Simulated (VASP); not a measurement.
All values below come from PBE GGA, VASP's PBE PAW potentials (set 64) (plane waves; VASP 6.6.1).

VASP ran on this input.

**POSCAR**
```
Nb16Si
1
    6.6172211722     0.0000000000     0.0000000000
    3.3086105861     4.6790822083     0.0000000000
    0.0000000000     0.0000000000    21.0551525704
Nb Si
16 1
Direct
  0.7500000000   0.5000000000   0.3359924995
  0.2500000000   0.5000000000   0.3359924995
  0.7500000000   0.0000000000   0.3354378000
  0.2500000000   0.0000000000   0.3355645987
  0.0013101950   0.0000000000   0.4421311329
  0.4986898050   0.0000000000   0.4421311329
  0.9993907137   0.5012185726   0.4418199605
  0.5006092863   0.4987814274   0.4418199605
  0.7500000000   0.5000000000   0.5563932871
  0.2500000000   0.5000000000   0.5563932871
  0.7500000000   0.0000000000   0.5572761694
  0.2500000000   0.0000000000   0.5577726133
  0.9987372514   0.0000000000   0.6672701241
  0.5012627486   0.0000000000   0.6672701241
  0.0105052446   0.4789895108   0.6675800147
  0.4894947554   0.5210104892   0.6675800147
  0.2500000000   0.0000000000   0.7564597812
```

KPOINTS:
```
Regular mesh
0
gamma
 5 6 1
0 0 0
```

INCAR:
```
SYSTEM=Nb16Si
PREC=Normal; ENCUT=400; LREAL=.FALSE.
LASPH=.TRUE.
EDIFF=1E-6; NELM=100; NELMIN=4
ALGO=Normal; LMAXMIX=4
ISMEAR=1; SIGMA=0.1
GGA=PE
LWAVE=.FALSE.; LCHARG=.FALSE.; LORBIT=11
LVHAR=.TRUE.
DIPOL=0.5 0.5 0.5
LDIPOL=.TRUE.; IDIPOL=3
```

POTCAR, in this order: Nb_sv Si (PBE.64 set). Program: vasp_std. Read from the step before: WAVECAR.

The run wrote:

### OUTCAR
```
 ion  position               nearest neighbor table
   1  0.750  0.500  0.336-   7 2.78   8 2.78   4 2.87   4 2.87   3 2.87   3 2.87
   2  0.250  0.500  0.336-   7 2.78   8 2.78   4 2.87   4 2.87   3 2.87   3 2.87
   3  0.750  0.000  0.335-   5 2.79   6 2.79   1 2.87   1 2.87   2 2.87   2 2.87
   4  0.250  0.000  0.336-   5 2.78   6 2.78   2 2.87   1 2.87   2 2.87   1 2.87
   5  0.001  0.000  0.442-   4 2.78   3 2.79   8 2.87   7 2.87   7 2.87   8 2.87  12 2.94  11 2.94
  LATTYP: Found a base centered orthorhombic cell.
 ALAT       =     6.6172211722
 B/A-ratio  =     1.4142136364
 C/A-ratio  =     3.1818722727
 Subroutine PRICEL returns:
 Original cell was already a primitive cell.
 Subroutine GETGRP returns: Found  4 space group operations
The static configuration has the point symmetry C_1h.
 The point group associated with its full space group is C_2v.
The dynamic configuration has the point symmetry C_1h.
 Subroutine INISYM returns: Found  4 space group operations
 Subroutine IBZKPT returns following result:
 Found     16 irreducible k-points:

 Following reciprocal coordinates:
            Coordinates               Weight
  0.000000  0.000000  0.000000      1.000000
  0.200000 -0.000000  0.000000      2.000000
  0.400000  0.000000  0.000000      2.000000
  0.000000  0.166667  0.000000      2.000000
  0.200000  0.166667  0.000000      2.000000
  0.400000  0.166667  0.000000      2.000000
 -0.400000  0.166667  0.000000      2.000000
 -0.200000  0.166667  0.000000      2.000000
  0.000000  0.333333  0.000000      2.000000
  0.200000  0.333333  0.000000      2.000000
  0.400000  0.333333  0.000000      2.000000
 -0.400000  0.333333  0.000000      2.000000
 -0.200000  0.333333  0.000000      2.000000
  0.000000  0.500000  0.000000      1.000000
  0.200000  0.500000  0.000000      2.000000
  0.400000  0.500000  0.000000      2.000000
   k-points           NKPTS =     16   k-points in BZ     NKDIM =     16   number of bands    NBANDS=    127
   number of dos      NEDOS =    301   number of ions     NIONS =     17
...
```

OSZICAR:
```
       N       E                     dE             d eps       ncg     rms          rms(c)
DAV:   1    -0.161113691563E+03   -0.16111E+03   -0.10930E-01  7896   0.114E+00    0.826E-01
DAV:   2    -0.167403547654E+03   -0.62899E+01   -0.16779E+01  7544   0.147E+01    0.107E+01
DAV:   3    -0.161007195125E+03    0.63964E+01   -0.13804E+01  7520   0.894E+00    0.671E-01
DAV:   4    -0.161072456765E+03   -0.65262E-01   -0.74048E-01  6040   0.154E+00    0.195E-01
DAV:   5    -0.161075221712E+03   -0.27649E-02   -0.42689E-02  5992   0.623E-01    0.138E-01
DAV:   6    -0.161075081269E+03    0.14044E-03   -0.53427E-03  6088   0.282E-01    0.767E-02
DAV:   7    -0.161075089708E+03   -0.84388E-05   -0.50885E-04  7216   0.707E-02    0.615E-02
DAV:   8    -0.161075042917E+03    0.46791E-04   -0.11430E-04  6184   0.446E-02    0.391E-02
DAV:   9    -0.161075026612E+03    0.16305E-04   -0.86038E-05  6464   0.407E-02    0.158E-02
DAV:  10    -0.161075025956E+03    0.65583E-06   -0.26861E-05  6536   0.213E-02    0.915E-03
DAV:  11    -0.161075025579E+03    0.37749E-06   -0.32787E-06  3584   0.888E-03
   1 F= -.16107503E+03 E0= -.16107921E+03  d E =0.125611E-01
```

### OUTCAR
```
------------------------ aborting loop because EDIFF is reached ----------------------------------------
  FORCE on cell =-STRESS in cart. coord.  units (eV):
  Direction    XX          YY          ZZ          XY          YZ          ZX
  --------------------------------------------------------------------------------------
  Total       -8.8739906    -16.2607344     -6.3498776      0.0000000      0.0000000      0.0000000
  in kB      -21.8089537    -39.9628102    -15.6056269      0.0000000      0.0000000      0.0000000
  external PRESSURE =     -25.7924636 kB  Pullay stress =       0.0000000 kB
  volume of cell :      651.92
      direct lattice vectors                 reciprocal lattice vectors
     6.617221172  0.000000000  0.000000000     0.151120837 -0.106858563  0.000000000
     3.308610586  4.679082208  0.000000000     0.000000000  0.213717126  0.000000000
     0.000000000  0.000000000 21.055152570     0.000000000  0.000000000  0.047494313
 POSITION                                       TOTAL-FORCE (eV/Angst)
 -----------------------------------------------------------------------------------
      6.61722      2.33954      7.07437        -0.000000      0.000000      0.065803
      3.30861      2.33954      7.07437        -0.000000      0.000000      0.065803
      4.96292      0.00000      7.06269         0.000000      0.000000      0.058982
      1.65431      0.00000      7.06536        -0.000000      0.000000      0.047016
      0.00867      0.00000      9.30914        -0.066489      0.000000      0.168277
      3.29994      0.00000      9.30914         0.066489      0.000000      0.168277
      8.27153      2.34524      9.30259        -0.000000     -0.035166      0.221101
      4.96292      2.33384      9.30259         0.000000      0.035166      0.221101
      6.61722      2.33954     11.71495        -0.000000      0.000000     -0.019614
      3.30861      2.33954     11.71495        -0.000000      0.000000     -0.019614
      4.96292      0.00000     11.73353        -0.000000      0.000000     -0.068205
      1.65431      0.00000     11.74399         0.000000      0.000000     -0.222780
      6.60887      0.00000     14.04947        -0.541496      0.000000     -0.412198
      3.31697      0.00000     14.04947         0.541496      0.000000     -0.412198
      1.65431      2.24123     14.05600         0.000000     -0.216040      0.150610
      4.96292      2.43785     14.05600         0.000000      0.216040      0.150610
      1.65431      0.00000     15.92738         0.000000      0.000000     -0.162973
 -----------------------------------------------------------------------------------
    total drift:                                0.000008      0.000009      0.007855
  FREE ENERGIE OF THE ION-ELECTRON SYSTEM (eV)
  ---------------------------------------------------
  free  energy   TOTEN  =      -161.0750255786 eV

  energy  without entropy=     -161.0875866846  energy(sigma->0) =     -161.07921261

 total charge

# of ion       s       p       d       tot
------------------------------------------
    1        2.220   5.952   2.558  10.730
    2        2.220   5.952   2.558  10.730
    3        2.219   5.951   2.552  10.722
    4        2.219   5.950   2.560  10.730
    5        2.219   6.007   2.484  10.710
    6        2.219   6.007   2.484  10.710
    7        2.219   6.005   2.501  10.725
    8        2.219   6.005   2.501  10.725
    9        2.214   6.003   2.473  10.689
   10        2.214   6.003   2.473  10.689
   11        2.214   5.994   2.498  10.706
   12        2.214   6.004   2.479  10.697
   13        2.216   5.976   2.567  10.759
   14        2.216   5.976   2.567  10.759
   15        2.212   5.966   2.493  10.672
   16        2.212   5.966   2.493  10.672
   17        0.852   0.781   0.000   1.633
--------------------------------------------------
tot         36.317  96.497  40.241 173.056
```
(Selected blocks of OUTCAR.)

This is a static run: its electronic loop converged, but the atoms are not at rest, with forces up to 0.68 eV/Å, so the energy is not that of the relaxed slab.

The cell is a thin slab with vacuum, built from Nb (bcc): (110) face, Si adsorbed.
